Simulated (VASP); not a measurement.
A VASP calculation is set up with these files.

File POSCAR:
```
Sr(AlH)2
1
    4.5394800000     0.0000000000     0.0000000000
   -2.2697400000     3.9313050000     0.0000000000
    0.0000000000     0.0000000000     4.7088800000
Sr Al H
1 2 2
Direct
  0.0000000000   0.0000000000   0.0000000000
  0.3333330000   0.6666670000   0.5393300000
  0.6666670000   0.3333330000   0.4606700000
  0.3333330000   0.6666670000   0.9029900000
  0.6666670000   0.3333330000   0.0970100000
```

File KPOINTS:
```
Automatic mesh
0
Gamma
6 6 5
0 0 0
```

### INCAR
```
SYSTEM = Sr(AlH)2
PREC = Accurate
ENCUT = 400
EDIFF = 1E-6
NELM = 100
ALGO = Normal
LREAL = .FALSE.
LASPH = .TRUE.
ISMEAR = 1
SIGMA = 1.0
GGA = PE
LMAXMIX = 4
LWAVE = .FALSE.
LCHARG = .FALSE.
ISIF = 2
```

POTCAR, in this order: Sr_sv Al H (PBE.64 set). Program: vasp_std.

The run wrote:

### standard output
```
 POSCAR found type information on POSCAR SrAlH
 POSCAR found :  3 types and       5 ions
 Reading from existing POTCAR
 Reading from existing POTCAR
 LDA part: xc-table for (Slater+PW92), standard interpolation
 POSCAR, INCAR and KPOINTS ok, starting setup
 WAVECAR not read
 entering main loop
       N       E                     dE             d eps       ncg     rms          rms(c)
DAV:   1     0.478437387121E+02    0.47844E+02   -0.67044E+03   702   0.968E+02
DAV:   2    -0.146788377102E+02   -0.62523E+02   -0.60511E+02   842   0.177E+02
DAV:   3    -0.179150236165E+02   -0.32362E+01   -0.32240E+01  1100   0.381E+01
DAV:   4    -0.179838615768E+02   -0.68838E-01   -0.68844E-01   960   0.529E+00
DAV:   5    -0.179850898510E+02   -0.12283E-02   -0.12289E-02  1057   0.675E-01    0.134E+01
DAV:   6    -0.174838548634E+02    0.50123E+00   -0.41604E-01   862   0.420E+00    0.776E+00
DAV:   7    -0.173399884323E+02    0.14387E+00   -0.84554E-01   887   0.578E+00    0.195E+00
DAV:   8    -0.173452184858E+02   -0.52301E-02   -0.67885E-02   951   0.161E+00    0.246E+00
DAV:   9    -0.173440113850E+02    0.12071E-02   -0.35003E-03  1085   0.358E-01    0.247E+00
DAV:  10    -0.173386071607E+02    0.54042E-02   -0.12713E-02   882   0.751E-01    0.433E+00
DAV:  11    -0.173443807294E+02   -0.57736E-02   -0.20794E-02   870   0.104E+00    0.944E+00
DAV:  12    -0.173420287352E+02    0.23520E-02   -0.33324E-03   868   0.452E-01    0.741E+00
DAV:  13    -0.173390777944E+02    0.29509E-02   -0.10798E-02   853   0.708E-01    0.307E+00
DAV:  14    -0.173388062308E+02    0.27156E-03   -0.41702E-03  1126   0.412E-01    0.725E-01
DAV:  15    -0.173388656210E+02   -0.59390E-04   -0.68305E-04   931   0.178E-01    0.421E-01
DAV:  16    -0.173388511360E+02    0.14485E-04   -0.46690E-05  1048   0.514E-02    0.331E-01
DAV:  17    -0.173388312665E+02    0.19869E-04   -0.60631E-05   888   0.554E-02    0.788E-02
DAV:  18    -0.173388306407E+02    0.62587E-06   -0.83722E-06  1132   0.182E-02
   1 F= -.17338831E+02 E0= -.17385623E+02  d E =0.140378E+00
```

OUTCAR:
```
------------------------ aborting loop because EDIFF is reached ----------------------------------------
  FORCE on cell =-STRESS in cart. coord.  units (eV):
  Direction    XX          YY          ZZ          XY          YZ          ZX
  --------------------------------------------------------------------------------------
  Total       -0.2794430     -0.2794430      0.1037700     -0.0000000      0.0000000      0.0000000
  in kB       -5.3277438     -5.3277438      1.9784362     -0.0000000      0.0000000      0.0000000
  external PRESSURE =      -2.8923505 kB  Pullay stress =       0.0000000 kB
  volume of cell :       84.04
      direct lattice vectors                 reciprocal lattice vectors
     4.539480000  0.000000000  0.000000000     0.220289549  0.127184230  0.000000000
    -2.269740000  3.931305000  0.000000000     0.000000000  0.254368460  0.000000000
     0.000000000  0.000000000  4.708880000     0.000000000  0.000000000  0.212364724
 POSITION                                       TOTAL-FORCE (eV/Angst)
 -----------------------------------------------------------------------------------
      0.00000      0.00000      0.00000        -0.000000      0.000000     -0.000000
     -0.00000      2.62087      2.53964         0.000000      0.000000     -0.067491
      2.26974      1.31043      2.16924        -0.000000     -0.000000      0.067491
     -0.00000      2.62087      4.25207         0.000000     -0.000000      0.042366
      2.26974      1.31043      0.45681        -0.000000      0.000000     -0.042366
 -----------------------------------------------------------------------------------
    total drift:                               -0.000000     -0.000000      0.000000
  FREE ENERGIE OF THE ION-ELECTRON SYSTEM (eV)
  ---------------------------------------------------
  free  energy   TOTEN  =       -17.3388306407 eV

  energy  without entropy=      -17.4792091186  energy(sigma->0) =      -17.38562347
```
(Selected blocks of OUTCAR.)

**Question.** The run ends quietly. Is anything wrong with it?

**Answer.** The cause: SIGMA is far too large. The run ends without an error. Against the sound run, the energy per atom (σ→0) is nearly the same; the pressure falls by 0.07 GPa; the largest force rises by 0.009 eV/Å. To mend it, set SIGMA = 0.1.

The mended run (PBE GGA, plane waves, VASP's PBE PAW potentials (set 64)) converges, and its OSZICAR ends with
```
   1 F= -.17387125E+02 E0= -.17387082E+02  d E =-.127059E-03
```

The structure comes from a computed database's Al2SrH2 entry (P-3m1); how it stands against other phases isn't given here. The cell was not relaxed at this level.
